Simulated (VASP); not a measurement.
Method: PBE GGA, VASP's PBE PAW potentials (set 64) (plane waves; VASP 6.6.1).

The input files of a VASP run:

**POSCAR**
```
Na2S
4.7123430
  0.0000000000   0.7071068468   0.7071068468
  0.7071068468   0.0000000000   0.7071068468
  0.7071068468   0.7071068468   0.0000000000
Na S
2 1
Cart
  0.3472651222   0.3548446005   0.3555213018
  1.0664733957   1.0578919470   1.0582122664
  0.0004758829   0.0014771462   0.0004808327
```

**KPOINTS**
```
Automatic mesh
0
Gamma
6 6 6
0 0 0
```

INCAR:
```
! general
SYSTEM=Na2S
PREC  =Accurate
ENCUT =300   ! plane-wave cut-off (eV)
LREAL =F   ! projection in real space or not
LASPH =T

! electronic loop
EDIFF =1E-6   ! SCF stop (eV)
NELM  =100   ! most electronic steps
ALGO  =Normal

! smearing
ISMEAR=-1   ! Fermi-Dirac
SIGMA =0.02   ! width (eV)

! functional
GGA   =PE   ! PBE

! ions
ISIF  =2   ! forces and stress, cell fixed

! output
LWAVE =F
LCHARG=F
```

POTCAR, in this order: Na_pv S (PBE.64 set). Program: vasp_std.

The run wrote:

**OUTCAR**
```
 ion  position               nearest neighbor table
   1  0.257  0.246  0.245-
   2  0.742  0.754  0.754-
   3  0.001  1.000  0.001-
  LATTYP: Found a face centered cubic cell.
 ALAT       =     6.6642600000
 Subroutine PRICEL returns:
 Original cell was already a primitive cell.
 Subroutine GETGRP returns: Found  1 space group operations
The static configuration has the point symmetry C_1 .
The dynamic configuration has the point symmetry C_1 .
 Subroutine INISYM returns: Found  1 space group operations
 Subroutine IBZKPT returns following result:
 Found    112 irreducible k-points:

 Following reciprocal coordinates:
            Coordinates               Weight
  0.000000  0.000000  0.000000      1.000000
  0.166667  0.000000  0.000000      2.000000
  0.000000  0.166667  0.000000      2.000000
  0.000000  0.000000  0.166667      2.000000
  0.166667  0.166667  0.166667      2.000000
  0.333333  0.000000  0.000000      2.000000
  0.000000  0.333333  0.000000      2.000000
  0.000000  0.000000  0.333333      2.000000
  0.333333  0.333333  0.333333      2.000000
  0.500000  0.000000  0.000000      1.000000
  0.000000  0.500000  0.000000      1.000000
  0.000000  0.000000  0.500000      1.000000
  0.500000  0.500000  0.500000      1.000000
  0.166667  0.166667  0.000000      2.000000
  0.000000  0.166667  0.166667      2.000000
  0.166667  0.000000  0.166667      2.000000
  0.333333  0.166667  0.000000      2.000000
  0.000000  0.333333  0.166667      2.000000
  0.166667  0.000000  0.333333      2.000000
  0.166667  0.166667 -0.166667      2.000000
  0.333333  0.166667  0.333333      2.000000
  0.166667  0.333333  0.000000      2.000000
  0.166667 -0.166667 -0.166667      2.000000
  0.333333  0.333333  0.166667      2.000000
  0.000000  0.166667  0.333333      2.000000
 -0.166667  0.166667 -0.166667      2.000000
  0.166667  0.333333  0.333333      2.000000
  0.333333  0.000000  0.166667      2.000000
  0.500000  0.166667  0.000000      2.000000
  0.000000  0.500000  0.166667      2.000000
  0.166667  0.000000  0.500000      2.000000
  0.166667  0.166667 -0.333333      2.000000
  0.500000  0.333333  0.500000      2.000000
  0.166667  0.500000  0.000000      2.000000
  0.333333 -0.166667 -0.166667      2.000000
  0.500000  0.500000  0.333333      2.000000
  0.000000  0.166667  0.500000      2.000000
 -0.166667  0.333333 -0.166667      2.000000
  0.333333  0.500000  0.500000      2.000000
  0.500000  0.000000  0.166667      2.000000
   k-points           NKPTS =    112   k-points in BZ     NKDIM =    112   number of bands    NBANDS=     14
   number of dos      NEDOS =    301   number of ions     NIONS =      3
   total plane-waves  NPLWV =  21952
   dimension x,y,z NGX =    28 NGY =   28 NGZ =   28
   dimension x,y,z NGXF=    56 NGYF=   56 NGZF=   56
   ions per type =               2   1
   PREC   = accura    normal or accurate (medium, high low for compatibility)
   ISTART =      0    job   : 0-new  1-cont  2-samecut
   ICHARG =      2    charge: 1-file 2-atom 10-const
   ISPIN  =      1    spin polarized calculation?
   LNONCOLLINEAR =      F non collinear calculations
   LSORBIT =      F    spin-orbit coupling
   INIWAV =      1    electr: 0-lowe 1-rand  2-diag
   ENCUT  =  300.0 eV  22.05 Ry    4.70 a.u.   6.66  6.66  6.66*2*pi/ulx,y,z
   NELM   =    100;   NELMIN=  2; NELMDL= -5     # of ELM steps
   EDIFF  = 0.1E-05   stopping-criterion for ELM
   LREAL  =      F    real-space projection
   NLSPLINE    = F    spline interpolate recip. space projectors
...
```

OSZICAR:
```
       N       E                     dE             d eps       ncg     rms          rms(c)
DAV:   1     0.118538169336E+03    0.11854E+03   -0.81972E+03  3200   0.102E+03
DAV:   2    -0.217521057373E+01   -0.12071E+03   -0.11813E+03  3568   0.301E+02
DAV:   3    -0.107044436859E+02   -0.85292E+01   -0.85044E+01  3774   0.844E+01
DAV:   4    -0.108285636431E+02   -0.12412E+00   -0.12405E+00  3826   0.111E+01
DAV:   5    -0.108310854702E+02   -0.25218E-02   -0.25218E-02  3872   0.149E+00    0.369E+00
DAV:   6    -0.100019530071E+02    0.82913E+00   -0.18806E+00  3370   0.642E+00    0.290E+00
DAV:   7    -0.995142284099E+01    0.50530E-01   -0.22483E-01  3500   0.231E+00    0.191E+00
DAV:   8    -0.996060055956E+01   -0.91777E-02   -0.19027E-02  3268   0.124E+00    0.622E-01
DAV:   9    -0.996052395881E+01    0.76601E-04   -0.35319E-04  4108   0.158E-01    0.519E-01
DAV:  10    -0.996248144954E+01   -0.19575E-02   -0.59812E-03  3136   0.443E-01    0.220E-01
DAV:  11    -0.996244518748E+01    0.36262E-04   -0.21692E-04  3802   0.106E-01    0.107E-01
DAV:  12    -0.996248085094E+01   -0.35663E-04   -0.15272E-04  3142   0.886E-02    0.673E-02
DAV:  13    -0.996248266749E+01   -0.18165E-05   -0.10161E-05  3286   0.219E-02    0.191E-02
DAV:  14    -0.996248206500E+01    0.60249E-06   -0.20693E-06  2944   0.100E-02
   1 F= -.99624821E+01 E0= -.99624821E+01  d E =-.407818E-12
```

OUTCAR:
```
------------------------ aborting loop because EDIFF is reached ----------------------------------------
  FORCE on cell =-STRESS in cart. coord.  units (eV):
  Direction    XX          YY          ZZ          XY          YZ          ZX
  --------------------------------------------------------------------------------------
  Total       -0.5477193     -0.5520187     -0.5516081     -0.0157043      0.0470090     -0.0144853
  in kB      -11.8596760    -11.9527700    -11.9438784     -0.3400424      1.0178791     -0.3136469
  external PRESSURE =     -11.9187748 kB  Pullay stress =       0.0000000 kB
  volume of cell :       73.99
      direct lattice vectors                 reciprocal lattice vectors
     0.000000000  3.332130000  3.332130000    -0.150054170  0.150054170  0.150054170
     3.332130000  0.000000000  3.332130000     0.150054170 -0.150054170  0.150054170
     3.332130000  3.332130000  0.000000000     0.150054170  0.150054170 -0.150054170
 POSITION                                       TOTAL-FORCE (eV/Angst)
 -----------------------------------------------------------------------------------
      1.63643      1.67215      1.67534         0.077206     -0.013484     -0.022666
      5.02559      4.98515      4.98666        -0.070622      0.037728      0.032435
      3.33437      0.00696      3.33440        -0.006584     -0.024243     -0.009769
 -----------------------------------------------------------------------------------
    total drift:                                0.000242      0.000176      0.000110
  FREE ENERGIE OF THE ION-ELECTRON SYSTEM (eV)
  ---------------------------------------------------
  free  energy   TOTEN  =        -9.9624820650 eV

  energy  without entropy=       -9.9624820650  energy(sigma->0) =       -9.96248207
```
(Selected blocks of OUTCAR.)

At this cut-off the stress carries a Pulay error, which pulls relaxed volumes low.

The structure is a typed Na2S crystal (Fm-3m). The cell was not relaxed at this level, atoms are displaced from their ideal sites.
